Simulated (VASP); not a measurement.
Computed with PBE GGA, VASP's PBE PAW potentials (set 64) (plane waves; VASP).

The input files of a VASP run:

INCAR:
```
! general
SYSTEM =SbSi62
PREC   =Normal
ENCUT  =400
LREAL  =Auto
LASPH  =.TRUE.   ! aspherical one-centre terms
ISYM   =0
NELECT =254.0

! electronic loop
EDIFF  =1E-5   ! SCF stop (eV)
NELM   =100   ! most electronic steps
NELMIN =4
ALGO   =Fast
LMAXMIX=4   ! l cut-off of mixed one-centre charges

! smearing
ISMEAR =0
SIGMA  =0.05   ! width (eV)

! functional
GGA    =PE

! spin
ISPIN  =2   ! spin-polarised
MAGMOM =63*0.0317
NUPDOWN=2

! ions
IBRION =2   ! conjugate gradients
NSW    =70   ! most ionic steps
ISIF   =2   ! forces and stress, cell fixed
EDIFFG =-0.03

! output
LWAVE  =.TRUE.
LCHARG =.FALSE.
LORBIT =10
```

### KPOINTS
```
K-points
0
Gamma
1 1 1
```

### POSCAR
```
SbSi62
1
   10.9370747004     0.0000000000     0.0000000000
    0.0000000000    10.9370747004     0.0000000000
   -0.0000000000    -0.0000000000    10.9370747004
Si Sb
62 1
Direct
  0.5000000000   0.0000000000   0.0000000000
  0.6250000000   0.1250000000   0.1250000000
  0.7500000000   0.2500000000   0.0000000000
  0.8750000000   0.3750000000   0.1250000000
  0.7500000000   0.0000000000   0.2500000000
  0.8750000000   0.1250000000   0.3750000000
  0.0000000000   0.0000000000   0.0000000000
  0.1250000000   0.1250000000   0.1250000000
  0.2500000000   0.2500000000   0.0000000000
  0.3750000000   0.3750000000   0.1250000000
  0.5000000000   0.5000000000   0.0000000000
  0.6250000000   0.6250000000   0.1250000000
  0.7500000000   0.7500000000   0.0000000000
  0.8750000000   0.8750000000   0.1250000000
  0.2500000000   0.0000000000   0.2500000000
  0.3750000000   0.1250000000   0.3750000000
  0.4992180000   0.2469110000   0.2472050000
  0.7472120000   0.5032460000   0.2517400000
  0.8750000000   0.6250000000   0.3750000000
  0.5000000000   0.0000000000   0.5000000000
  0.6250000000   0.1250000000   0.6250000000
  0.7460800000   0.2477290000   0.4956600000
  0.8750000000   0.3750000000   0.6250000000
  0.7500000000   0.0000000000   0.7500000000
  0.8750000000   0.1250000000   0.8750000000
  0.0000000000   0.5000000000   0.0000000000
  0.1250000000   0.6250000000   0.1250000000
  0.2500000000   0.7500000000   0.0000000000
  0.3750000000   0.8750000000   0.1250000000
  0.0000000000   0.2500000000   0.2500000000
  0.1250000000   0.3750000000   0.3750000000
  0.2500000000   0.5000000000   0.2500000000
  0.3750000000   0.6250000000   0.3750000000
  0.5000000000   0.7500000000   0.2500000000
  0.6250000000   0.8750000000   0.3750000000
  0.0000000000   0.0000000000   0.5000000000
  0.1250000000   0.1250000000   0.6250000000
  0.2500000000   0.2500000000   0.5000000000
  0.3750000000   0.3750000000   0.6250000000
  0.6250000000   0.6250000000   0.6250000000
  0.7500000000   0.7500000000   0.5000000000
  0.8750000000   0.8750000000   0.6250000000
  0.2500000000   0.0000000000   0.7500000000
  0.3750000000   0.1250000000   0.8750000000
  0.5000000000   0.2500000000   0.7500000000
  0.6250000000   0.3750000000   0.8750000000
  0.7500000000   0.5000000000   0.7500000000
  0.8750000000   0.6250000000   0.8750000000
  0.0000000000   0.7500000000   0.2500000000
  0.1250000000   0.8750000000   0.3750000000
  0.0000000000   0.5000000000   0.5000000000
  0.1250000000   0.6250000000   0.6250000000
  0.2500000000   0.7500000000   0.5000000000
  0.3750000000   0.8750000000   0.6250000000
  0.0000000000   0.2500000000   0.7500000000
  0.1250000000   0.3750000000   0.8750000000
  0.2500000000   0.5000000000   0.7500000000
  0.3750000000   0.6250000000   0.8750000000
  0.5000000000   0.7500000000   0.7500000000
  0.6250000000   0.8750000000   0.8750000000
  0.0000000000   0.7500000000   0.7500000000
  0.1250000000   0.8750000000   0.8750000000
  0.4974110000   0.5011760000   0.4967900000
```

POTCAR, in this order: Si Sb (PBE.64 set). Program: vasp_gam.

The cell is charged, with a uniform compensating background. NUPDOWN holds it in a triplet, which need not be the ground state: a singlet may lie lower. The supercell is sampled at Γ alone, which is coarse: total energies, pressure and levels can be off, energies of defects by several tenths of an eV.

Q: Predict the energy per atom (σ→0) of the relaxed cell.

A: 
| Property | Result |
|---|---|
| energy per atom (σ→0) | -5.159 eV/atom |

### OSZICAR
```
...
RMM:   4    -0.325022773306E+03   -0.29762E-05   -0.32100E-05   435   0.134E-02
  23 F= -.32502277E+03 E0= -.32502207E+03  d E =-.128036E-02  mag=     2.0000
       N       E                     dE             d eps       ncg     rms          rms(c)
DAV:   1    -0.325023209517E+03   -0.43919E-03   -0.19075E-02   672   0.258E-01    0.632E-02
RMM:   2    -0.325023293659E+03   -0.84142E-04   -0.10605E-03   640   0.684E-02    0.248E-02
RMM:   3    -0.325023310554E+03   -0.16894E-04   -0.20198E-04   654   0.315E-02    0.133E-02
RMM:   4    -0.325023313503E+03   -0.29488E-05   -0.36771E-05   435   0.143E-02
  24 F= -.32502331E+03 E0= -.32502258E+03  d E =-.540197E-03  mag=     2.0000
```

The cell is a supercell with a defect, built from Si (diamond): Sb_Si-vac_Si, charge -1.
